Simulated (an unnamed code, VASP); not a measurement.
# Cross-check of TaO2 between VASP and the unnamed code

Wanted: the spread between two codes on one cell, functional and k mesh. The cell is taken from a series of runs on this material, whose earlier steps may have relaxed, scaled, displaced or heated it; both programs get it as it stands.

Main program and level: unnamed code; plane waves, with VASP 6.6.1 beside it; PBE.

## 1. The starting structure

The cell holds 3 atoms: 1 Ta and 2 O. Its edges and angles: a = 2.993 Å, b = 2.965 Å, c = 28.700 Å, α = 90.0°, β = 90.0°, γ = 120.3°. It derives from TaO2. Vacuum lies along c.

## 2. The unnamed code: zone-centre phonons, PBE

The unnamed code runs on its default PAW (the set named soft_2) files.

Second derivatives magnify differences that forces hide, and they need a tight electronic threshold.

Contents of input.yaml:

```yaml
crystal:
  lattice:
    - [2.9931233058, 0.0, 0.0]
    - [-1.4965616529, 2.5598258145, 0.0]
    - [0.0, 0.0, 28.7]
  atoms:
    - { symbol: Ta, position: [0.3285525811, 0.6571051623, 0.3484320557] }
    - { symbol: O, position: [0.676131173, 0.352262346, 0.3897228629] }
    - { symbol: O, position: [0.676131173, 0.352262346, 0.3071412485] }
  periodic: [true, true, false]
kpoints:
  mp_grid: { grid: [16, 16, 1] }
hamiltonian:
  xc: pbe
scf:
  occupations: { method: methfessel_paxton, width: 0.15 }
output:
  eigenvalues: true
phonons:
  method: dfpt
```

On the command line:

```
$ dft run input.yaml --threads 8 --pin off --max-ram 14336MiB --backend cpu --events-out ev --progress --plain --runs-dir out
```

Numbers of over 12 decimals in the logs are rounded to 6 here.

The program printed:

```text
Warning: crystal.symmetry: narrowed to the stabiliser of the run's FFT grids — unitary ops 4 → 2. A phonons.method: dfpt run fills in the rows of the dynamical matrix that it does not solve by its symmetry operations, which is exact only for operations that map its FFT grids onto themselves: filled in by any other, the frequencies could depend on the order in which like atoms are typed, or, by more than the grids' own error, on where the crystal sits among the grids' points. Excluded: 2 operations. The run can therefore solve more perturbations, solve them on more k-points, or both, and cost more. [rest of the remark cut]
Engine: dft, aarch64-unknown-linux-gnu
Pseudopotentials: kind: paw
Pseudopotential: Ta, paw, valence charge 13, recommended cutoff 420 eV (normal), Ta.paw
Pseudopotential: O, paw, valence charge 6, recommended cutoff 420 eV (normal), O.paw
Functional definition: PBE
  parameter kappa = 0.804
  parameter beta = 0.066725
  exchange = pbe_x(kappa = kappa, mu = beta*pi^2/3)
  correlation = pbe_c(beta = beta)
Crystal: 3 atoms, lattice volume = 219.896 Å³
Basis set: ecut = 420 eV, 4183 PW (Γ), exchange–correlation on 48×48×384 points (8 copies of the dense FFT grid, shifted against one another)
Bands: 17, of which v1, the nominal top of the filled ones, is band 13 counted from 1 (12 counted from 0)
Symmetry: 4 space group operations
k-points: 73 of 256 (irreducible under 2 space group operations, time reversal used)
Non-local potential: Ta, projectors of the file, l = 0: 3, l = 1: 2, l = 2: 2, l = 3: 1
Non-local potential: O, projectors of the file, l = 0: 2, l = 1: 2, l = 2: 1
PAW form: soft (Blöchl's): semilocal exchange-correlation on the pseudo side does not see the compensation charge
PAW one-centre angular grid: Ta, 590 points (default); XC on 64 Gauss nodes
PAW one-centre angular grid: O, 110 points (default); XC on 64 Gauss nodes
Initial density: superposition of atomic densities (neutral atoms: chi_scale 0, normalization atom), corrected by the library's trained network
Initial wavefunctions: pseudopotential atomic-orbital guess
Functional: x = pbe(κ = 0.804, μ = 0.219515), c = pbe(β = 0.066725)
SCF iter   1: F=—  HF=-11069.086020 eV  |F-HF|=—  |Δ(HF+E_count)|=         —  Δρ=3.31e-3  dr2=1.09e-2  ethr=1.77e-3  ⟨swp⟩=11.7  Hψ=10702  notcnv=0
preconditioner: auto → LDOS  [metal: Δε(μ)=0.016 eV  Ē_g=11.986 eV  σ=0.150 eV  W_gap=0.09  n_scr=16 (ndim 8)  ℏωp=10.3 eV  f_vac=0.814  D(μ)=2.00/eV (n_scr^D=10)  β→1.0]
SCF iter   2: F=—  HF=-11069.087812 eV  |F-HF|=—  |Δ(HF+E_count)|=   1.79e-3  S|Δr|=    0.00e0  Δρ=9.43e-4  dr2=9.30e-4  ethr=4.36e-5  ⟨swp⟩=3.4  Hψ=3416  notcnv=0  defer=3
SCF iter   3: F=—  HF=-11069.087876 eV  |F-HF|=—  |Δ(HF+E_count)|=   6.41e-5  S|Δr|=    0.00e0  Δρ=2.64e-4  dr2=9.11e-5  ethr=3.72e-6  ⟨swp⟩=3.5  Hψ=2634  notcnv=0  defer=3
SCF iter   4: F=—  HF=-11069.087900 eV  |F-HF|=—  |Δ(HF+E_count)|=   2.43e-5  S|Δr|=    0.00e0  Δρ=6.27e-5  dr2=4.65e-6  ethr=3.64e-7  ⟨swp⟩=3.4  Hψ=2691  notcnv=0  defer=3
SCF iter   5: F=—  HF=-11069.087906 eV  |F-HF|=—  |Δ(HF+E_count)|=   5.56e-6  S|Δr|=    0.00e0  Δρ=1.91e-5  dr2=4.92e-7  ethr=1.86e-8  ⟨swp⟩=3.7  Hψ=2882  notcnv=0  defer=3
SCF iter   6: F=—  HF=-11069.088003 eV  |F-HF|=—  |Δ(HF+E_count)|=   9.69e-5  S|Δr|=    0.00e0  Δρ=5.21e-6  dr2=2.04e-8  ethr=1.97e-9  ⟨swp⟩=3.4  Hψ=2682  notcnv=0  defer=3
SCF iter   7: F=—  HF=-11069.088003 eV  |F-HF|=—  |Δ(HF+E_count)|=   1.37e-7  S|Δr|=    0.00e0  Δρ=1.19e-6  dr2=1.18e-9  ethr=8.14e-11  ⟨swp⟩=3.7  Hψ=2937  notcnv=0  defer=3
SCF iter   8: F=—  HF=-11069.088003 eV  |F-HF|=—  |Δ(HF+E_count)|=   4.20e-8  S|Δr|=    0.00e0  Δρ=2.78e-7  dr2=9.88e-11  ethr=4.73e-12  ⟨swp⟩=3.6  Hψ=2688  notcnv=0  defer=3
SCF iter   9: F=-11069.088003 eV  HF=-11069.088003 eV  |F-HF|=1.29e-10  |Δ(HF+E_count)|=   3.88e-9  S|Δr|=    0.00e0  Δρ=6.50e-8  dr2=7.72e-12  ethr=1.00e-12  ⟨swp⟩=16.9  Hψ=11276  notcnv=0
SCF 1 converged in 9 iterations: F = -11069.088003 eV  dr2 = 7.72e-12
  greatest PAW one-centre occupation: 0.999 electrons in one spin orbital (limit 2), on the Ta atom at site 0 (counted from 0), in its partial waves of l = 0
DFPT response loops at Γ: preconditioner auto → none (partly filled bands, converged f_vac=0.812); β = 0.50; Broyden in place of MSR1
SCF converged after 9 iterations
Stability not checked: this state was not tested for a lower state beside it, because cold or Methfessel-Paxton smearing, or corrected tetrahedra, fill the levels in a way that the test cannot read (fill_not_monotonic; see scf.lower_state_search)
Free energy (F): -11069.088003 eV
Harris-Foulkes:  -11069.088003 eV  (|F-HF|=1.29e-10)
Internal energy: -11069.088407 eV  (E = F + TS)
E sigma→0 (E₀):  -11069.088104 eV
Entropy (-TS):   0.000404 eV (0.135 meV/atom)
Fermi energy:    -6.823125 eV
--- Per-component energies (eV) ---
  E_band       = -645.075379
  E_kinetic    = 714.998793
  E_local      = -46177.152592  (includes V_loc(G=0)·N_el)
  E_nonlocal   = 110.022268
  E_hartree    = 22641.434837
  E_xc         = -365.527703
  E_vxc        = -391.636500  (∫ρ·V_xc dr)
  E_paw        = -8712.503147  (= ΣΔE_a)
  E_vpaw       = -184.182245  (= ΣTr[D̂ρ^β])
  E_aug_tail   = 0.005104  (compensation charges beyond the density's cutoff)
  E_ewald      = 20719.634033
  E_smearing   = 0.000404  (= −TS)
  E_closure    = 0.000000  (closes the sum)
  Σ components = -11069.088003   (vs F -11069.088003, Δ=0.00e0)
--- Band table (eV; the first three rows and the last of 73) ---
  k-point 0: bands = [... 9 lower, -10.7580, -10.0572, -9.0563, -5.0524, -3.5366, -3.3462, -2.6971, -2.5088]
  k-point 1: bands = [... 9 lower, -10.8140, -10.1756, -8.9967, -5.0779, -3.4095, -3.3166, -2.7868, -2.4327]
  k-point 2: bands = [... 9 lower, -10.9684, -10.4532, -8.8992, -5.3105, -3.2204, -2.9317, -2.8917, -2.2335]
  k-point 72: bands = [... 9 lower, -10.5844, -10.5640, -8.9908, -7.2991, -3.2756, -1.4263, -1.2316, -0.3339]
--- Phonons (Γ-DFPT): 9 representative perturbations + reference, on 73 of 256 k-points (Σ response iterations 47) ---
  ASR residual: 6.494e-5 → 0.000e0 eV/Å²; symmetrization residual: 7.293e-6 eV/Å²
  The last average, over the group as it would stand without the narrowing to the FFT grids, took up to 3.253e-6 eV/Å² of the zone centre's force constants
  ASR residual per site (eV/Å²): 6.49e-5 5.20e-5 3.68e-5
  Γ frequencies (cm⁻¹): -241.43 0.00 0.00 0.00 304.55 373.57 383.72 606.45 682.53
  non-analytic LO–TO correction: not included (Born effective charges unavailable; polar crystals: no LO–TO splitting at Γ)
```

Wall time 43 s (8 threads of Arm Neoverse V2, shared host); peak memory 1.2 GiB.

(Part 1 of 2 ends here.)

[Lines on the potential files, build, host, timing and source positions are cut from VASP's logs without a mark.]

[Logs are printed without paths, hosts, clocks, repeated set-up lines and the standing remarks that a program may print on its own settings, such as how far it seeks lower states.]

[Hosts, paths, dates, database ids (printed as entryN), source tags and the programs' standing remarks are cut or masked in the printed files.]

[VASP runs that did not converge can be left out without a line of their own.]
